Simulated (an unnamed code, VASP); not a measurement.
**W (Sigma19 (331)[1-10] symmetric tilt boundary in W): VASP beside the unnamed code**

Wanted: the spread between two codes on one cell, functional and k mesh. Of the first pair: The structure shown is the start of the unnamed-code relaxation below; VASP solves that cell, so the two are compared at the walk's first step.

Method: plane waves, with VASP 6.6.1 beside it; PBE, in the unnamed code.

**1. The starting structure**

The cell holds 56 atoms: 56 W. Its edges and angles: a = 10.072 Å, b = 10.072 Å, c = 21.128 Å, α = 90.0°, β = 90.0°, γ = 25.8°. It derives from W. Two grains of W, one the mirror image of the other in the boundary plane, two boundaries a cell; of 5 trial joints (lateral shifts, openings, close atoms taken out) the lowest after a short relaxation with the MACE-MP-0b2 potential was kept (shift [0.5, 0.0] of the surface cell, opening 0.97 A, one of each pair under 1.93 A removed), then its atoms and the cell's length along the normal were relaxed with that potential. Lattice constants are starting values near those of PBE. The structure's axis is c.

**2. The unnamed code: relaxation, PBE**

The unnamed code runs on its default PAW (the set named soft_2) files.

The two programs are compared at the cell with which this relaxation starts, whose forces are those of its first step.

input.yaml reads:

```yaml
crystal:
  lattice:
    - [10.07185, 0.0, 0.0]
    - [9.06467, 4.39022, 0.0]
    - [0.0, 0.0, 21.12763]
  atoms:
    - { symbol: W, position: [0.86193, 0.81385, 0.00782] }
    - { symbol: W, position: [0.29335, 0.21454, 0.00501] }
    - { symbol: W, position: [0.72592, 0.64238, 0.01107] }
    - { symbol: W, position: [0.08038, 0.1297, 0.05177] }
    - { symbol: W, position: [0.50712, 0.5407, 0.05952] }
    - { symbol: W, position: [0.9494, 0.95238, 0.07876] }
    - { symbol: W, position: [0.38525, 0.35837, 0.07904] }
    - { symbol: W, position: [0.78988, 0.76967, 0.11988] }
    - { symbol: W, position: [0.21424, 0.20535, 0.13396] }
    - { symbol: W, position: [0.61514, 0.64405, 0.14637] }
    - { symbol: W, position: [0.03651, 0.06891, 0.16942] }
    - { symbol: W, position: [0.47801, 0.46503, 0.18569] }
    - { symbol: W, position: [0.89788, 0.88575, 0.19498] }
    - { symbol: W, position: [0.32749, 0.31428, 0.20883] }
    - { symbol: W, position: [0.72514, 0.73835, 0.24658] }
    - { symbol: W, position: [0.15476, 0.16689, 0.26043] }
    - { symbol: W, position: [0.57462, 0.58759, 0.26972] }
    - { symbol: W, position: [0.01612, 0.98372, 0.28599] }
    - { symbol: W, position: [0.43749, 0.40858, 0.30904] }
    - { symbol: W, position: [0.83839, 0.84729, 0.32145] }
    - { symbol: W, position: [0.26275, 0.28297, 0.33553] }
    - { symbol: W, position: [0.66737, 0.69427, 0.37637] }
    - { symbol: W, position: [0.10323, 0.10025, 0.37664] }
    - { symbol: W, position: [0.54551, 0.51192, 0.39589] }
    - { symbol: W, position: [0.97226, 0.92293, 0.40363] }
    - { symbol: W, position: [0.32672, 0.41025, 0.44434] }
    - { symbol: W, position: [0.75928, 0.83809, 0.4504] }
    - { symbol: W, position: [0.19071, 0.23877, 0.44759] }
    - { symbol: W, position: [0.36193, 0.81385, 0.94759] }
    - { symbol: W, position: [0.79335, 0.21454, 0.9504] }
    - { symbol: W, position: [0.22592, 0.64238, 0.94434] }
    - { symbol: W, position: [0.58038, 0.12969, 0.90363] }
    - { symbol: W, position: [0.00712, 0.5407, 0.89589] }
    - { symbol: W, position: [0.4494, 0.95238, 0.87664] }
    - { symbol: W, position: [0.88525, 0.35837, 0.87637] }
    - { symbol: W, position: [0.28988, 0.76967, 0.83553] }
    - { symbol: W, position: [0.71424, 0.20535, 0.82145] }
    - { symbol: W, position: [0.11514, 0.64405, 0.80904] }
    - { symbol: W, position: [0.53651, 0.06891, 0.78599] }
    - { symbol: W, position: [0.97801, 0.46503, 0.76971] }
    - { symbol: W, position: [0.39788, 0.88575, 0.76043] }
    - { symbol: W, position: [0.82749, 0.31428, 0.74658] }
    - { symbol: W, position: [0.22514, 0.73835, 0.70883] }
    - { symbol: W, position: [0.65476, 0.16689, 0.69498] }
    - { symbol: W, position: [0.07462, 0.58759, 0.68569] }
    - { symbol: W, position: [0.51612, 0.98372, 0.66942] }
    - { symbol: W, position: [0.93749, 0.40858, 0.64637] }
    - { symbol: W, position: [0.33839, 0.84729, 0.63396] }
    - { symbol: W, position: [0.76275, 0.28297, 0.61987] }
    - { symbol: W, position: [0.16737, 0.69427, 0.57904] }
    - { symbol: W, position: [0.60323, 0.10025, 0.57876] }
    - { symbol: W, position: [0.04551, 0.51192, 0.55952] }
    - { symbol: W, position: [0.47225, 0.92293, 0.55177] }
    - { symbol: W, position: [0.82671, 0.41025, 0.51106] }
    - { symbol: W, position: [0.25928, 0.83809, 0.50501] }
    - { symbol: W, position: [0.69071, 0.23877, 0.50782] }
kpoints:
  mp_grid: { grid: [5, 5, 1] }
hamiltonian:
  xc: pbe
scf:
  occupations: { method: fermi_dirac, width: 0.1 }
output:
  forces: true
relax:
  f_tol: 0.05
  max_steps: 120
```

Started as:

```sh
dft run input.yaml --threads 6 --pin off --max-ram 102400MiB --backend cuda --events-out ev --progress --plain --runs-dir out
```

Numbers of over 12 decimals in the logs are rounded to 6 here.

The program printed:

```text
Warning: the atoms were moved onto the symmetric positions of the space group found under crystal.symmetry.tolerance 1.0e-5 (fractional; no operation is sought that the atoms, as they stand in a round, miss by more than twice it, and no atom is moved by as much as it), and the run uses the moved positions. Before a round's move an operation carried an atom to 2.42e-4 Å from where it should land, the largest such dist [...]
[...]
relax step   7: F+E_penalty+E_count = -581534.25575733 eV  Δ(F+E_penalty+E_count) = -4.424e-9 eV  max|allowed force component| = 3.937e-2 eV/Å  Δτ_max = 0.0000 Å  (6 SCF iters, accepted)
SCF converged after 6 iterations
Free energy (F): -581534.255757 eV
Harris-Foulkes:  -581534.255757 eV  (|F-HF|=0.00e0)
Internal energy: -581533.106219 eV  (E = F + TS)
E sigma→0 (E₀):  -581533.680988 eV
Entropy (-TS):   -1.149538 eV (-20.527 meV/atom)
Fermi energy:    21.211166 eV
--- Per-component energies (eV) ---
  E_band       = -5520.948819
  E_kinetic    = 25155.676683
  E_local      = -37567.404941  (includes V_loc(G=0)·N_el)
  E_nonlocal   = 42.159353
  E_hartree    = 13593.711742
  E_xc         = -14925.437641
  E_vxc        = -13342.144193  (∫ρ·V_xc dr)
  E_paw        = -479498.612402  (= ΣΔE_a)
  E_vpaw       = -6996.655809  (= ΣTr[D̂ρ^β])
  E_aug_tail   = -0.003383  (compensation charges beyond the density's cutoff)
  E_ewald      = -88333.195630
  E_smearing   = -1.149538  (= −TS)
  E_closure    = 0.000000  (closes the sum)
  Σ components = -581534.255757   (vs F -581534.255757, Δ=0.00e0)
--- Forces (eV/Å), atoms counted from 1 ---
  atom   1  W      0.03936925     0.00757159     0.01781711
  atom   2  W     -0.00301029    -0.01432265    -0.01050762
  atom   3  W     -0.02728990     0.02288414     0.02533558
  atom   4  W      0.01471306    -0.01835626    -0.03353681
  atom   5  W      0.01037590     0.01167143     0.02546783
  atom   6  W     -0.00233475    -0.02206917    -0.00837325
  atom   7  W      0.00722616     0.00158922    -0.00329846
  atom   8  W     -0.01838554     0.00833222    -0.00861913
  atom   9  W      0.00305796     0.01580659    -0.01745909
  atom  10  W      0.00337256    -0.00294040     0.00402329
  atom  11  W     -0.02314628     0.00592850     0.02932544
  atom  12  W     -0.00331384    -0.01677753     0.00857917
  atom  13  W      0.00132083     0.00642283    -0.01234362
  atom  14  W      0.00341874     0.00241143     0.01391964
  atom  15  W     -0.00341874    -0.00241143    -0.01391964
  atom  16  W     -0.00132083    -0.00642283     0.01234362
  atom  17  W      0.00331384     0.01677753    -0.00857917
  atom  18  W      0.02314628    -0.00592850    -0.02932544
  atom  19  W     -0.00337256     0.00294040    -0.00402329
  atom  20  W     -0.00305796    -0.01580659     0.01745909
  atom  21  W      0.01838554    -0.00833222     0.00861913
  atom  22  W     -0.00722616    -0.00158922     0.00329846
  atom  23  W      0.00233475     0.02206917     0.00837325
  atom  24  W     -0.01037590    -0.01167143    -0.02546783
[...]
atom  49  W      0.01838554    -0.00833222    -0.00861913
  atom  50  W     -0.00722616    -0.00158922    -0.00329846
  atom  51  W      0.00233475     0.02206917    -0.00837325
  atom  52  W     -0.01037590    -0.01167143     0.02546783
  atom  53  W     -0.01471306     0.01835626    -0.03353681
  atom  54  W      0.02728990    -0.02288414     0.02533558
  atom  55  W      0.00301029     0.01432265    -0.01050762
  atom  56  W     -0.03936925    -0.00757159     0.01781711
  max |Σ_I F_I| component: 6.94e-18 eV/Å
--- Relaxed structure (7 steps of the walk, 7 accepted, 0 SCFs on fresh bases) ---
  F+E_penalty+E_count = -581534.25575733 eV   max|allowed force component| = 3.937e-2 eV/Å
  atoms:
    - { symbol: W, position: [0.867844, 0.808666, 0.00377895] }
    - { symbol: W, position: [0.281695, 0.237895, 0.00976869] }
    - { symbol: W, position: [0.690694, 0.680237, 0.026887] }
    - { symbol: W, position: [0.083927, 0.126599, 0.052993] }
    - { symbol: W, position: [0.517702, 0.533847, 0.063680] }
    - { symbol: W, position: [0.946074, 0.950051, 0.077785] }
    - { symbol: W, position: [0.379191, 0.359018, 0.095159] }
    - { symbol: W, position: [0.794502, 0.780847, 0.117841] }
    - { symbol: W, position: [0.215500, 0.206781, 0.133700] }
    - { symbol: W, position: [0.625533, 0.637448, 0.151786] }
    - { symbol: W, position: [0.047823, 0.056960, 0.168185] }
    - { symbol: W, position: [0.472548, 0.474674, 0.183161] }
    - { symbol: W, position: [0.897988, 0.892618, 0.200263] }
    - { symbol: W, position: [0.316860, 0.315493, 0.218427] }
    - { symbol: W, position: [0.735771, 0.737138, 0.236981] }
    - { symbol: W, position: [0.154644, 0.160012, 0.255145] }
    - { symbol: W, position: [0.580084, 0.577956, 0.272247] }
    - { symbol: W, position: [0.00480832, 0.995670, 0.287222] }
    - { symbol: W, position: [0.427098, 0.415182, 0.303622] }
    - { symbol: W, position: [0.837132, 0.845850, 0.321708] }
    - { symbol: W, position: [0.258130, 0.271783, 0.337566] }
    - { symbol: W, position: [0.673441, 0.693612, 0.360249] }
    - { symbol: W, position: [0.106558, 0.102580, 0.377622] }
    - { symbol: W, position: [0.534929, 0.518783, 0.391727] }
[...]
- { symbol: W, position: [0.758130, 0.271783, 0.617841] }
    - { symbol: W, position: [0.173441, 0.693612, 0.595159] }
    - { symbol: W, position: [0.606558, 0.102580, 0.577785] }
    - { symbol: W, position: [0.034929, 0.518783, 0.563680] }
    - { symbol: W, position: [0.468705, 0.926031, 0.552993] }
    - { symbol: W, position: [0.861938, 0.372394, 0.526887] }
    - { symbol: W, position: [0.270936, 0.814736, 0.509769] }
    - { symbol: W, position: [0.684787, 0.243964, 0.503779] }
```

Elapsed: 16 s, on 1 × NVIDIA H100 80GB HBM3 with 6 threads of AMD EPYC 7R13 (Zen 3), shared host; peak memory 1.4 GiB.

**3. VASP: single point, PBE, start cell, pair 1**

The same cell, functional, mesh and smearing now go to VASP, with its own data sets.

Lines of VASP's logs that name or quote its potential files are left out.

INCAR reads:

```
SYSTEM = W
PREC = Accurate
ENCUT = 520
EDIFF = 1E-06
NELM = 120
ISMEAR = -1
SIGMA = 0.1
LREAL = Auto
ALGO = Normal
GGA = PE
NBANDS = 207
LASPH = .TRUE.
LORBIT = 11
LWAVE = .FALSE.
LCHARG = .FALSE.
ISIF = 2
GGA_COMPAT = .FALSE.
```

POSCAR reads:

```
W
1.0
   10.0718500000      0.0000000000      0.0000000000
    9.0646700000      4.3902200000      0.0000000000
    0.0000000000      0.0000000000     21.1276300000
W
56
Direct
    0.8619248852      0.8138544310      0.0078191449
    0.2933443070      0.2145450570      0.0050076606
    0.7259158600      0.6423823863      0.0110660779
    0.0803761092      0.1296973728      0.0517758026
    0.5071279177      0.5407018327      0.0595192173
    0.9493888705      0.9523896297      0.0787641586
    0.3852561340      0.3583647289      0.0790386806
    0.7898785259      0.7696653015      0.1198762000
    0.2142441975      0.2053427846      0.1339572872
    0.6151444909      0.6440451731      0.1463675765
    0.0365191754      0.0689031529      0.1694179612
    0.4780078623      0.4650336430      0.1856904916
    0.8978832783      0.8857414890      0.1949769094
    0.3274839775      0.3142894889      0.2088308059
    0.7251438420      0.7383456865      0.2465775858
    0.1547445412      0.1668936864      0.2604267492
    0.5746100286      0.5876015325      0.2697179002
    0.0161341086      0.9837092446      0.2859904305
    0.4374833286      0.4085900023      0.3090408153
    0.8383836221      0.8472923908      0.3214463714
    0.2627492936      0.2829698739      0.3355321917
    0.6673716855      0.6942704466      0.3763697111
    0.1032389490      0.1002455458      0.3766442332
    0.5454999018      0.5119333427      0.3958891745
    0.9722517103      0.9229378027      0.4036325892
    0.3267119595      0.4102527892      0.4443423138
    0.7592835125      0.8380901185      0.4504007312
    0.1907029343      0.2387807445      0.4475892469
    0.3619273674      0.8138544310      0.9475885369
    0.7933418248      0.2145450570      0.9504000212
    0.2259183421      0.6423823863      0.9443416039
    0.5803736271      0.1296973728      0.9036318792
    0.0071204712      0.5407018327      0.8958884645
    0.4493913527      0.9523896297      0.8766435232
    0.8852536518      0.3583647289      0.8763690012
    0.2898810081      0.7696653015      0.8355314818
    0.7142417153      0.2053427846      0.8214503946
    0.1151469730      0.6440451731      0.8090401053
    0.5365166932      0.0689031529      0.7859897206
    0.9780153088      0.4650336430      0.7697171902
    0.3978758318      0.8857414890      0.7604307724
    0.8274814953      0.3142894889      0.7465768759
    0.2251463242      0.7383456865      0.7088300959
    0.6547519877      0.1668936864      0.6949809326
    0.0746125108      0.5876015325      0.6856897816
    0.5161316264      0.9837092446      0.6694172512
    0.9374808465      0.4085900023      0.6463668665
    0.3383861042      0.8472923908      0.6339565772
    0.7627468114      0.2829698739      0.6198754901
    0.1673741677      0.6942704466      0.5790379707
    0.6032364668      0.1002455458      0.5787634486
    0.0455023840      0.5119333427      0.5595185073
    0.4722442638      0.9229378027      0.5517750926
    0.8267094774      0.4102527892      0.5110653680
    0.2592760660      0.8380901185      0.5050069506
    0.6907004522      0.2387807445      0.5078184349
```

KPOINTS reads:

```
Automatic mesh
0
Gamma
5 5 1
0 0 0
```

PAW data sets: W (PBE family, release 64).

Started as:

```sh
export OMP_NUM_THREADS=3
mpirun -np 1 vasp_std
```

The program printed:

```text
[banner, memory and clock lines left out]
running    1 mpi-ranks, on    1 nodes
[...]
Offloading initialized ...    1 GPUs detected
[...]
LDA part: xc-table for (Slater+PW92), standard interpolation
 POSCAR, INCAR and KPOINTS ok, starting setup
[...]
entering main loop
       N       E                     dE             d eps       ncg     rms          rms(c)
DAV:   1     0.132726613270E+04    0.13273E+04   -0.14637E+05  5382   0.146E+03
DAV:   2    -0.491897611678E+03   -0.18192E+04   -0.17199E+04  6009   0.361E+02
DAV:   3    -0.730188579169E+03   -0.23829E+03   -0.22534E+03  8412   0.831E+01
DAV:   4    -0.743780875405E+03   -0.13592E+02   -0.13024E+02  7572   0.194E+01
[...]
DAV:  19    -0.707988875610E+03    0.42040E-05   -0.12647E-05  7588   0.797E-03    0.501E-03
DAV:  20    -0.707988873962E+03    0.16474E-05   -0.25845E-06  4068   0.424E-03    0.459E-03
DAV:  21    -0.707988873891E+03    0.71597E-07   -0.91307E-07  3556   0.266E-03
   1 F= -.70798887E+03 E0= -.70730095E+03  d E =-.137586E+01
```

Parts of OUTCAR (step 3):

```text
  Total      -15.7674896    -11.9084031    -50.3217091     -0.5870886      0.0000000      0.0000000
  in kB      -27.0412535    -20.4229180    -86.3017594     -1.0068573      0.0000000      0.0000000
  external PRESSURE =     -44.5886436 kB  Pullay stress =       0.0000000 kB

 POSITION                                       TOTAL-FORCE (eV/Angst)
 -----------------------------------------------------------------------------------
     16.05850      3.57300      0.16520        -0.771114      0.084406     -0.039216
      4.89930      0.94190      0.10580        -0.062139     -0.308264      0.264355
     13.13430      2.82020      0.23380        -0.038970      0.662221      1.267082
      1.98520      0.56940      1.09390        -0.010543     -0.749618     -0.192006
     10.00900      2.37380      1.25750         0.641791      0.016429      1.161199
     18.19520      4.18120      1.66410        -0.251188      0.118441     -0.106031
      7.12870      1.57330      1.66990        -0.116963      0.059366      1.581884
     14.93230      3.37900      2.53270         0.887404      0.315326     -0.328756
      4.01920      0.90150      2.83020        -0.376223     -0.032287     -0.290253
     12.03370      2.82750      3.09240         0.333270     -0.180690      1.031534
      0.99240      0.30250      3.57940        -0.210188     -0.607444     -0.437655
      9.02980      2.04160      3.92320         0.430111      0.538175     -0.682116
     17.07230      3.88860      4.11940         0.816933      0.113400      0.837905
      6.14730      1.37980      4.41210        -1.177299     -0.012900      1.580748
[...]
-----------------------------------------------------------------------------------
    total drift:                                0.035195     -0.003112      0.002152

  FREE ENERGIE OF THE ION-ELECTRON SYSTEM (eV)
  ---------------------------------------------------
  free  energy   TOTEN  =      -707.9888738907 eV

  energy  without entropy=     -706.6130171929  energy(sigma->0) =     -707.30094554

[... 1 further part left out ...]
```

The data set W keeps the semicore shell frozen, which is cheaper and a little less accurate.

**4. Comparison**

Known differences besides the potentials themselves: the data sets hold 784 valence electrons in the unnamed code (on its default PAW (the set named soft_2) files) and 336 in VASP; the unnamed code takes its cutoff from its data sets, VASP runs at 520 eV. Total energies have different zeros and are not compared.

Forces on 10 of the 56 atoms, those with the largest forces and the largest differences (eV/Å; atoms numbered as in POSCAR):

| atom | unnamed code x, y, z | VASP x, y, z |
| --- | --- | --- |
| W7 | -0.138, 0.080, 1.606 | -0.117, 0.059, 1.582 |
| W14 | -1.225, -0.012, 1.644 | -1.177, -0.013, 1.581 |
| W15 | 1.225, 0.012, -1.644 | 1.173, 0.012, -1.582 |
| W16 | -0.888, -0.119, -0.890 | -0.817, -0.113, -0.836 |
| W35 | -0.138, 0.080, -1.606 | -0.117, 0.059, -1.582 |
| W41 | 0.888, 0.119, -0.890 | 0.817, 0.113, -0.838 |
| W42 | -1.225, -0.012, -1.644 | -1.177, -0.013, -1.581 |
| W43 | 1.225, 0.012, 1.644 | 1.173, 0.012, 1.582 |
| W44 | -0.888, -0.119, 0.890 | -0.817, -0.113, 0.836 |
| W50 | 0.138, -0.080, 1.606 | 0.118, -0.061, 1.580 |

The forces differ by 34 meV/Å r.m.s., which is 5.4 % of the r.m.s. force of 0.637 eV/Å (both taken over all components).

**5. The unnamed code: relaxation, PBE**

This run makes the geometry at which the two programs are then compared.

The structure compared here is the end of the unnamed-code relaxation.

This is the run of step 2 again, met here at its other cell.

(Part 1 of 2 ends here.)

[Lines on the potential files, build, host, timing and source positions are cut from VASP's logs without a mark.]

[Logs are printed without paths, hosts, clocks, repeated set-up lines and the standing remarks that a program may print on its own settings, such as how far it seeks lower states.]

[Hosts, paths, dates, database ids (printed as entryN), source tags and the programs' standing remarks are cut or masked in the printed files.]

[VASP runs that did not converge can be left out without a line of their own.]
